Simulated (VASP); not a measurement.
These are PBE GGA, VASP's PBE PAW potentials (set 64) (plane waves; VASP) values and carry that method's errors.

A VASP calculation is set up with these files.

**KPOINTS**
```
Automatic mesh
0
Gamma
4 4 4
0 0 0
```

INCAR:
```
ALGO=Normal
EDIFF=1E-6
EDIFFG=-0.02
ENCUT=400
GGA=PE
IBRION=2
ISIF=3
ISMEAR=0
LASPH=T
LCHARG=F
LMAXMIX=4
LREAL=F
LWAVE=F
NELM=100
NSW=60
PREC=Accurate
SIGMA=0.05
SYSTEM=Ge6Si2
```

File POSCAR:
```
Ge6Si2
1
    5.6640420377    -0.0017290568    -0.0017290568
   -0.0017290568     5.6640420377    -0.0017290568
   -0.0017290568    -0.0017290568     5.6640420377
Ge Si
6 2
Direct
  0.0031137445   0.9969325212   0.9969325212
  0.2468862555   0.2530674788   0.2530674788
  0.4969325212   0.5031137445   0.9969325212
  0.7530674788   0.7468862555   0.2530674788
  0.4969325212   0.9969325212   0.5031137445
  0.7530674788   0.2530674788   0.7468862555
  0.0028987114   0.5028987114   0.5028987114
  0.2471012886   0.7471012886   0.7471012886
```

POTCAR, in this order: Ge_d Si (PBE.64 set). Program: vasp_std.

What VASP printed:

OSZICAR:
```
       N       E                     dE             d eps       ncg     rms          rms(c)
DAV:   1     0.965705495101E+03    0.96571E+03   -0.37754E+04  1748   0.364E+03
DAV:   2     0.144833193003E+03   -0.82087E+03   -0.79591E+03  1430   0.940E+02
DAV:   3    -0.260120797845E+02   -0.17085E+03   -0.16622E+03  1606   0.227E+02
DAV:   4    -0.378791507795E+02   -0.11867E+02   -0.11793E+02  1641   0.694E+01
DAV:   5    -0.381785469532E+02   -0.29940E+00   -0.29877E+00  1670   0.126E+01    0.702E+00
DAV:   6    -0.379305455879E+02    0.24800E+00   -0.22187E-01  1682   0.274E+00    0.416E+00
DAV:   7    -0.377942628016E+02    0.13628E+00   -0.26749E-01  1593   0.251E+00    0.306E-01
DAV:   8    -0.377998974657E+02   -0.56347E-02   -0.29969E-02  1633   0.138E+00    0.203E-01
DAV:   9    -0.378020680917E+02   -0.21706E-02   -0.35569E-03  1721   0.213E-01    0.782E-02
DAV:  10    -0.378021732521E+02   -0.10516E-03   -0.13118E-04  1793   0.635E-02    0.472E-02
DAV:  11    -0.378022704779E+02   -0.97226E-04   -0.15758E-04  1314   0.388E-02    0.651E-03
DAV:  12    -0.378022728533E+02   -0.23754E-05   -0.49112E-06  1383   0.148E-02    0.297E-03
DAV:  13    -0.378022737303E+02   -0.87700E-06   -0.10786E-06  1176   0.458E-03
   1 F= -.37802274E+02 E0= -.37802252E+02  d E =-.378023E+02
       N       E                     dE             d eps       ncg     rms          rms(c)
DAV:   1    -0.378054650158E+02   -0.31922E-02   -0.96140E-02  2100   0.284E+00    0.341E-01
DAV:   2    -0.378033514266E+02    0.21136E-02   -0.73481E-03  1846   0.907E-01    0.175E-01
DAV:   3    -0.378025403953E+02    0.81103E-03   -0.16736E-03  1925   0.392E-01    0.409E-02
DAV:   4    -0.378025010581E+02    0.39337E-04   -0.24218E-04  1563   0.161E-01    0.229E-02
DAV:   5    -0.378024897009E+02    0.11357E-04   -0.13268E-05  1734   0.305E-02    0.793E-03
DAV:   6    -0.378024887631E+02    0.93777E-06   -0.24412E-06  1005   0.185E-02
   2 F= -.37802489E+02 E0= -.37802456E+02  d E =-.215033E-03
```

OUTCAR:
```
------------------------ aborting loop because EDIFF is reached ----------------------------------------
  FORCE on cell =-STRESS in cart. coord.  units (eV):
  Direction    XX          YY          ZZ          XY          YZ          ZX
  --------------------------------------------------------------------------------------
  Total        0.0050289      0.0050289      0.0050289     -0.0251847     -0.0251847     -0.0251847
  in kB        0.0442586      0.0442586      0.0442586     -0.2216480     -0.2216480     -0.2216480
  external PRESSURE =       0.0442586 kB  Pullay stress =       0.0000000 kB
  volume of cell :      182.05
      direct lattice vectors                 reciprocal lattice vectors
     5.667542169 -0.000729079 -0.000729079     0.176443334  0.000022701  0.000022701
    -0.000729079  5.667542169 -0.000729079     0.000022701  0.176443334  0.000022701
    -0.000729079 -0.000729079  5.667542169     0.000022701  0.000022701  0.176443334
 POSITION                                       TOTAL-FORCE (eV/Angst)
 -----------------------------------------------------------------------------------
      0.01633      5.64848      5.64848         0.006600     -0.000721     -0.000721
      1.39874      1.43485      1.43485        -0.006600      0.000721      0.000721
      2.81435      2.85046      5.64848        -0.000721      0.006600     -0.000721
      4.26826      4.23214      1.43412         0.000721     -0.006600      0.000721
      2.81435      5.64848      2.85046        -0.000721     -0.000721      0.006600
      4.26826      1.43412      4.23214         0.000721      0.000721     -0.006600
      0.01630      2.85043      2.85043         0.008139      0.008139      0.008139
      1.39877      4.23290      4.23290        -0.008139     -0.008139     -0.008139
 -----------------------------------------------------------------------------------
    total drift:                                0.000000     -0.000000     -0.000000
  FREE ENERGIE OF THE ION-ELECTRON SYSTEM (eV)
  ---------------------------------------------------
  free  energy   TOTEN  =       -37.8024887631 eV

  energy  without entropy=      -37.8024227483  energy(sigma->0) =      -37.80245576

 reached required accuracy - stopping structural energy minimisation
```
(Selected blocks of OUTCAR.)

File CONTCAR:
```
Ge6Si2
   1.00000000000000
     5.6675421690752961   -0.0007290788961328   -0.0007290788961328
    -0.0007290788961328    5.6675421690752961   -0.0007290788961328
    -0.0007290788961328   -0.0007290788961328    5.6675421690752961
  Ge              Si
     6     2
Direct
     0.0031369043670165    0.9967654848421639    0.9967654848421639
     0.2468630956329835    0.2532345151578362    0.2532345151578362
     0.4967654848421638    0.5031369043670164    0.9967654848421639
     0.7532345151578361    0.7468630956329836    0.2532345151578362
     0.4967654848421638    0.9967654848421639    0.5031369043670164
     0.7532345151578361    0.2532345151578362    0.7468630956329836
     0.0030049166253053    0.5030049166253053    0.5030049166253053
     0.2469950833746947    0.7469950833746947    0.7469950833746947
```
